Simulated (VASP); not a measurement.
# Li2PdSeO (Imm2) in VASP: notebook

Runs on Li2PdSeO. Level: PBEsol. Tasks: single point, relaxation of cell and atoms.

All numbers are computed with VASP 6.6.1; they aren't measurements. Logs are shortened: lines on timing, memory, paths and dates and some standing lists are left out, and cuts for length are marked.

### 1 The cell of the first run

It takes space group Imm2 (No. 44, orthorhombic). Conventional cell: a = 3.203 Å, b = 3.971 Å, c = 11.593 Å, α = 90.00°, β = 90.00°, γ = 90.00°. Li (site symmetry mm2) has 2 O at 2.00 Å within 2.7 Å. Within 2.7 Å of Li (site symmetry mm2) lie 2 O at 1.97 Å and 2 Se at 2.47 Å and 1 Pd at 2.62 Å. Within 2.9 Å of Pd (site symmetry mm2) lie 2 O at 2.18 Å and 2 Se at 2.35 Å and 5 Li at 2.62 to 2.82 Å. Se (site symmetry mm2) has 2 Pd at 2.35 Å and 4 Li at 2.47 to 3.29 Å and 1 O at 3.19 Å and 2 Se at 3.20 Å within 3.3 Å. Within 2.6 Å of O (site symmetry mm2) lie 4 Li at 1.97 to 2.00 Å and 2 Pd at 2.18 Å.

### 2 Single point, PBEsol

Contents of INCAR:

```
SYSTEM = Li2PdSeO
  PREC = Accurate
  ENCUT = 520
  EDIFF = 1E-6
  ISMEAR = 0
  SIGMA = 0.1
  LREAL = .False.
  LASPH = .True.
  NELM = 80
  ALGO = Normal
  ISIF = 2
  LWAVE = .False.
  LCHARG = .False.
  GGA = PS
  NBANDS = 22
```

Contents of KPOINTS:

```
regular mesh
0
Gamma
  8 8 8
  0 0 0
```

Contents of POSCAR:

```
Li2PdSeO
1.0
   -1.6016800223      1.9855109211      5.7966084799
    1.6016800223     -1.9855109211      5.7966084799
    1.6016800223      1.9855109211     -5.7966084799
Li Pd Se O
2 1 1 1
Direct
    0.3581229043      0.3581229043      0.0000000000
    0.7360274711      0.7360274711      0.0000000000
   -0.0383927573     -0.0383927573      0.0000000000
    0.1098179607      0.6098179607      0.5000000000
    0.8344244212      0.3344244212      0.5000000000
```

Potentials or basis: VASP PAW PBE potentials, release 64 (Li_sv, Pd, Se, O).

The run is started by

```bash
cat potpaw_PBE.64/Li_sv/POTCAR potpaw_PBE.64/Pd/POTCAR potpaw_PBE.64/Se/POTCAR potpaw_PBE.64/O/POTCAR > POTCAR
mpirun -np 1 vasp_std > vasp.out
```

OUTCAR:

```text
SYSTEM = Li2PdSeO
   PREC = Accurate
   ENCUT = 520
   EDIFF = 1E-6
   ISMEAR = 0
   LREAL = .False.
   LASPH = .True.
   NELM = 80
   ISIF = 2
   GGA = PS

 ion  position               nearest neighbor table
   1  0.358  0.358  0.000-   5 2.00   5 2.00   3 2.82   3 2.82   3 2.82   3 2.82
   2  0.736  0.736  0.000-   5 1.97   5 1.97   4 2.47   4 2.47   3 2.62
   3  0.962  0.962  0.000-   5 2.18   5 2.18   4 2.35   4 2.35   2 2.62   1 2.82   1 2.82   1 2.82
                             1 2.82
   4  0.110  0.610  0.500-   3 2.35   3 2.35   2 2.47   2 2.47
   5  0.834  0.334  0.500-   2 1.97   2 1.97   1 2.00   1 2.00   3 2.18   3 2.18

  LATTYP: Found a body centered orthorhombic cell.
 ALAT       =     3.2033600446
 B/A-ratio  =     1.2396426836
 C/A-ratio  =     3.6190802153

  Lattice vectors:

 A1 = (  -1.6016800223,   1.9855109211,   5.7966084799)
 A2 = (   1.6016800223,  -1.9855109211,   5.7966084799)
 A3 = (   1.6016800223,   1.9855109211,  -5.7966084799)

Analysis of symmetry for initial positions (statically):
=====================================================================
 Subroutine PRICEL returns:
 Original cell was already a primitive cell.

 Routine SETGRP: Setting up the symmetry group for a
 body centered orthorhombic supercell.

 Subroutine GETGRP returns: Found  4 space group operations
 (whereof  4 operations were pure point group operations)
 out of a pool of  8 trial point group operations.

The static configuration has the point symmetry C_2v.

Analysis of symmetry for dynamics (positions and initial velocities):
=====================================================================
 Subroutine PRICEL returns:
 Original cell was already a primitive cell.

 Routine SETGRP: Setting up the symmetry group for a
 body centered orthorhombic supercell.

 Subroutine GETGRP returns: Found  4 space group operations
 (whereof  4 operations were pure point group operations)
 out of a pool of  8 trial point group operations.

The dynamic configuration has the point symmetry C_2v.

 Subroutine INISYM returns: Found  4 space group operations
 (whereof  4 operations are pure point group operations),
 and found     1 'primitive' translations

----------------------------------------------------------------------------------------

                                     Primitive cell
[... 90 lines left out ...]
   ICHARG =      2    charge: 1-file 2-atom 10-const
   ISPIN  =      1    spin polarized calculation?
   LNONCOLLINEAR =      F non collinear calculations
   LSORBIT =      F    spin-orbit coupling
   LASPH  =      T    aspherical Exc in radial PAW
   ENCUT  =  520.0 eV  38.22 Ry    6.18 a.u.  11.78 11.78 11.78*2*pi/ulx,y,z
   NELM   =     80;   NELMIN=  2; NELMDL= -5     # of ELM steps
   EDIFF  = 0.1E-05   stopping-criterion for ELM
   LREAL  =      F    real-space projection
   EDIFFG = 0.1E-04   stopping-criterion for IOM
   NSW    =      0    number of steps for IOM
   IBRION =     -1    ionic relax: 0-MD 1-quasi-New 2-CG
   NFREE  =      0    steps in history (QN), initial steepest desc. (CG)
   ISIF   =      2    stress and relaxation
   ISYM   =      2    0-nonsym 1-usesym 2-fastsym
   POTIM  = 0.5000    time-step for ionic-motion
   TEBEG  =    0.0;   TEEND  =   0.0 temperature during run
   PSTRESS=    0.0 pullay stress
   NELECT =      28.0000    total number of electrons
   NUPDOWN=      -1.0000    fix difference up-down
   EMIN   =  10.00;   EMAX   =-10.00  energy-range for DOS
   EFERMI =   0.00;   METHOD = LEGACY
   ISMEAR =     0;   SIGMA  =   0.10  broadening in eV -4-tet -1-fermi 0-gaus
   EFERMI_NEDOS =   21; number of points for ismear=-14 and -15
   IALGO  =     38    algorithm
   IMIX   =      4    mixing-type and parameters
     AMIX     =   0.40;   BMIX     =  1.00
     AMIX_MAG =   1.60;   BMIX_MAG =  1.00
  volume/ion in A,a.u.               =      14.75        99.52
  Fermi-wavevector in a.u.,A,eV,Ry     =   1.185496  2.240263 19.121646  1.405401
  Thomas-Fermi vector in A             =   2.321689
   LORBIT       =      0    0 simple, 1 ext, 2 COOP (PROOUT), +10 PAW based schemes
   GGA     = PS    functional components
   LHFCALC =     F    Hartree Fock is set to
   AEXX    =    0.0000 exact exchange contribution
   IVDW    =     0    specifies the selected vdW correction
   LEPSILON=     F    determine dielectric tensor
   LRPA    =     F    only Hartree local field effects (RPA)
 non-spin polarized calculation
 Gauss-broadening in eV      SIGMA  =   0.10
  energy-cutoff  :      520.00
  volume of cell :       73.74
 maximum number of plane-waves:      2010
   NGX = 23   NGY = 23   NGZ = 23

 number of electron      28.0000002 magnetization

 Free energy of the ion-electron system (eV)
  ---------------------------------------------------
  ext. energy  EPLUGINS =         0.00000000
  ---------------------------------------------------
  free energy    TOTEN  =       -24.11430483 eV

  energy without entropy =      -24.11320899  energy(sigma->0) =      -24.11375691

 E-fermi :   3.9507     XC(G=0):  -9.8203

 val. band max:        3.8759099364   @ k =   0.0000   0.5000  -0.0000
 cond. band min:       3.9697818911   @ k =  -0.3750   0.3750   0.3750
 fundamental gap:      0.0938719546
 Fermi energy:         3.9507414156

 k-point     1 :       0.0000    0.0000    0.0000
  band No.  band energies     occupation
      1     -41.0597      2.00000
      2     -40.3198      2.00000
      3     -13.9627      2.00000
      4      -9.6005      2.00000
      5      -2.2390      2.00000
      6      -1.3829      2.00000
[... 589 lines left out ...]
     21      12.9229      0.00000
     22      13.4463      0.00000

 [... further k-points ...]
[... 5 lines left out ...]
  --------------------------------------------------------------------------------------
  -------------------------------------------------------------------------------------
  Total        0.1294553      0.0017168      0.1716630      0.0000000      0.0000000      0.0000000
  in kB        2.8128610      0.0373044      3.7299684      0.0000000      0.0000000      0.0000000
  external PRESSURE =       2.1933779 kB  Pullay stress =       0.0000000 kB

 VOLUME and BASIS-vectors are now :
 -----------------------------------------------------------------------------
  energy-cutoff  :      520.00
  volume of cell :       73.74
      direct lattice vectors                 reciprocal lattice vectors
    -1.601680022  1.985510921  5.796608480     0.000000000  0.251824351  0.086257335
     1.601680022 -1.985510921  5.796608480     0.312172215  0.000000000  0.086257335
     1.601680022  1.985510921 -5.796608480     0.312172215  0.251824351  0.000000000

 POSITION                                       TOTAL-FORCE (eV/Angst)
 -----------------------------------------------------------------------------------
      0.00000      0.00000      4.15180         0.000000     -0.000000      0.018835
      0.00000      0.00000      8.53293        -0.000000     -0.000000     -0.034167
      0.00000      0.00000     11.14812         0.000000     -0.000000     -0.001534
      1.60168      0.00000      1.27314        -0.000000      0.000000      0.030160
      0.00000      1.98551      3.87705        -0.000000     -0.000000     -0.013295
 -----------------------------------------------------------------------------------
    total drift:                                0.000001      0.000001      0.002500

  FREE ENERGIE OF THE ION-ELECTRON SYSTEM (eV)
  ---------------------------------------------------
  free  energy   TOTEN  =       -24.1143048293 eV

  energy  without entropy=      -24.1132089887  energy(sigma->0) =      -24.11375691
```

OSZICAR:

```text
N       E                     dE             d eps       ncg     rms          rms(c)
DAV:   1     0.172122538487E+03    0.17212E+03   -0.12843E+04  4180   0.126E+03
DAV:   2    -0.105818793747E+02   -0.18270E+03   -0.17365E+03  4772   0.293E+02
DAV:   3    -0.266713034753E+02   -0.16089E+02   -0.15968E+02  6978   0.721E+01
DAV:   4    -0.273393701611E+02   -0.66807E+00   -0.66550E+00  5786   0.133E+01
DAV:   5    -0.273592121731E+02   -0.19842E-01   -0.19841E-01  6072   0.215E+00    0.135E+01
DAV:   6    -0.246239303805E+02    0.27353E+01   -0.15982E+01  4926   0.318E+01    0.814E+00
DAV:   7    -0.241738551493E+02    0.45008E+00   -0.25459E+00  4760   0.167E+01    0.447E+00
DAV:   8    -0.241303878281E+02    0.43467E-01   -0.66024E-01  5104   0.526E+00    0.163E+00
DAV:   9    -0.241148911694E+02    0.15497E-01   -0.11242E-01  6478   0.204E+00    0.326E-01
DAV:  10    -0.241139998953E+02    0.89127E-03   -0.14437E-02  4930   0.700E-01    0.191E-01
DAV:  11    -0.241142925856E+02   -0.29269E-03   -0.31110E-03  5394   0.342E-01    0.795E-02
DAV:  12    -0.241142688606E+02    0.23725E-04   -0.63376E-04  5344   0.157E-01    0.324E-02
DAV:  13    -0.241143054200E+02   -0.36559E-04   -0.85975E-05  4774   0.589E-02    0.107E-02
DAV:  14    -0.241143048293E+02    0.59067E-06   -0.64307E-06  5564   0.193E-02
   1 F= -.24114305E+02 E0= -.24113757E+02  d E =-.109584E-02
```

stdout:

```text
POSCAR found type information on POSCAR LiPdSeO
 POSCAR found :  4 types and       5 ions
 scaLAPACK will be used
 -----------------------------------------------------------------------------
|                                                                             |
|                                                                             |
|     You enforced a specific xc type in the INCAR file but a different       |
|     I HOPE YOU KNOW WHAT YOU ARE DOING!                                     |
|                                                                             |
 -----------------------------------------------------------------------------

 LDA part: xc-table for (Slater+PW92), standard interpolation
 POSCAR, INCAR and KPOINTS ok, starting setup
 FFT: planning ... GRIDC
 FFT: planning ... GRID_SOFT
 FFT: planning ... GRID
 WAVECAR not read
 entering main loop
```

It took 4.1 min on 1 thread of Intel Xeon Platinum 8559C (Emerald Rapids), shared host; peak memory 0.44 GiB.

What came out:

* Free energy: -24.1143 eV
* Largest force: 0.034 eV/Å
* Band gap on the k mesh: 0.09 eV (least direct gap 0.50 eV)

Forces on the atoms (eV/Å):
```
Li   0.000  0.000  0.019
Li   0.000  0.000 -0.034
Pd   0.000  0.000 -0.002
Se   0.000  0.000  0.030
O    0.000  0.000 -0.013
```

Caveat: the cutoff is under 1.25 times the usual one of these potentials, so pressure, stress and relaxed cells hold a basis-set (Pulay) error; the PAW data sets were made with another functional, which shifts forces and pressure a little.

### 3 Relaxation of cell and atoms, PBEsol

This run uses another cell than the first one, of 11.99 Å³/atom.

Contents of INCAR:

```
PREC = Accurate ; ENCUT = 600
EDIFF = 1E-6 ; ISMEAR = 0
SIGMA = 0.1 ; LREAL = False
LASPH = True ; NELM = 100
ALGO = Normal ; ISIF = 3
LWAVE = False ; LCHARG = False
GGA = PS ; IBRION = 2
NSW = 100 ; EDIFFG = -0.05
```

Contents of KPOINTS:

```
regular mesh
0
Gamma
  8 8 8
```

Contents of POSCAR:

```
Li2PdSeO
1.0
   -1.5592500000      1.9602000000      4.9026100000
    1.5592500000     -1.9602000000      4.9026100000
    1.5592500000      1.9602000000     -4.9026100000
Li Pd Se O
2 1 1 1
Direct
    0.2650000000      0.2650000000      0.0000000000
    0.7350000000      0.7350000000      0.0000000000
    0.0000000000      0.0000000000      0.0000000000
    0.1430000000      0.6430000000      0.5000000000
    0.8570000000      0.3570000000      0.5000000000
```

Potentials or basis: VASP PAW PBE potentials, release 64 (Li_sv, Pd, Se, O).

The run is started by

```bash
cat potpaw_PBE.64/Li_sv/POTCAR potpaw_PBE.64/Pd/POTCAR potpaw_PBE.64/Se/POTCAR potpaw_PBE.64/O/POTCAR > POTCAR
mpirun -np 1 vasp_std > vasp.out
```

Wall time 42 min (1 thread of Intel Xeon Platinum 8559C (Emerald Rapids), shared host); peak memory 0.47 GiB.

Results (log left out):

```
Free energy                           : -24.0957 eV
Relaxed volume                        : 14.83 Å³/atom
Relaxed cell                          : a = 6.300 Å, b = 6.300 Å, c = 6.300 Å, α = 150.43°, β = 142.90°, γ = 48.14°
Space group after relaxing (to 0.1 Å) : Imm2 (No. 44)
Energy gained by relaxing             : 738.7 meV/atom
Ionic steps                           : 21
Pressure after relaxing               : -0.2 GPa
Largest force after relaxing          : 0.046 eV/Å
Band gap on the k mesh                : 0.17 eV (least direct gap 0.57 eV)
```

Forces in eV/Å, atoms in the order of the input:
```
Li   0.000  0.000  0.011
Li   0.000  0.000  0.031
Pd   0.000  0.000 -0.007
Se   0.000  0.000  0.011
O    0.000  0.000 -0.046
```

Stress tensor (GPa, compression positive):
```
-0.08  0.00  0.00
 0.00 -0.42  0.00
 0.00  0.00 -0.05
```

The path:
```
step  energy change (eV)  largest force (eV/Å)  pressure (GPa)  volume (Å³)
   1              0.0000                6.6288           41.57        59.94
   2             -1.3100                2.9632          -10.23        90.66
   3             -2.3938                3.5142           -0.15        74.19
   4             -2.3965                3.4945            0.36        73.78
   5             -3.0160                1.3563           -2.38        77.04
   6             -3.1580                0.9137           -2.76        79.56
   7             -3.3180                0.8122           -0.62        76.91
   8             -3.4044                0.9312            2.92        73.57
   9             -3.5019                0.5541            0.99        73.72
  10             -3.5428                0.8499           -0.83        73.84
  11             -3.5905                0.4386           -0.42        73.34
  12             -3.6130                0.3436            0.34        72.71
  13             -3.6313                0.2932            0.19        72.79
  14             -3.6636                0.2048           -0.06        73.04
  15             -3.6389                0.5775           -0.01        73.50
  16             -3.6682                0.2603           -0.12        73.18
  17             -3.6800                0.2345            0.92        73.09
  18             -3.6801                0.2425            1.03        73.08
  19             -3.6895                0.1516            0.28        73.74
  20             -3.6925                0.0678           -0.38        74.35
  21             -3.6934                0.0461           -0.18        74.13
```

Final structure:
```cif
data_structure
_symmetry_space_group_name_H-M 'P 1'
_symmetry_Int_Tables_number 1
_cell_length_a 6.2996
_cell_length_b 6.2996
_cell_length_c 6.2996
_cell_angle_alpha 150.431
_cell_angle_beta 142.896
_cell_angle_gamma 48.141
_cell_volume 74.13
loop_
_atom_site_label
_atom_site_type_symbol
_atom_site_fract_x
_atom_site_fract_y
_atom_site_fract_z
_atom_site_occupancy
Li1 Li 0.35812 0.35812 0.00000 1
Li2 Li 0.73442 0.73442 0.00000 1
Pd1 Pd 0.96188 0.96188 0.00000 1
Se1 Se 0.11080 0.61080 0.50000 1
O1 O 0.83478 0.33478 0.50000 1
```

Levels at points of the mesh, in eV from the valence-band top:
```csv
k point,band 11,band 12,band 13,band 14,band 15,band 16,band 17,band 18
"(0.00, 0.00, 0.00)",-2.03,-1.83,-1.68,-0.56,1.82,2.16,4.53,6.90
"(0.50, 0.00, 0.00)",-2.15,-1.73,-1.37,-0.88,2.43,2.49,4.42,6.20
"(0.00, 0.50, 0.00)",-2.44,-2.10,-1.51,0.00,1.33,3.54,5.48,5.96
"(0.50, 0.50, 0.00)",-2.50,-1.85,-1.10,-0.77,1.17,1.98,5.18,5.43
"(0.50, 0.50, 0.50)",-2.19,-2.03,-1.93,-0.16,2.54,3.86,4.65,5.52
```

Caveat: the cutoff is under 1.25 times the usual one of these potentials, so pressure, stress and relaxed cells hold a basis-set (Pulay) error; the volume moved by over 15 % at a fixed basis, so the end points are rough; the PAW data sets were made with another functional, which shifts forces and pressure a little; the relaxation stopped at a loose force limit of 0.05 eV/Å, so its end isn't a converged minimum. A k mesh can miss the band edges.
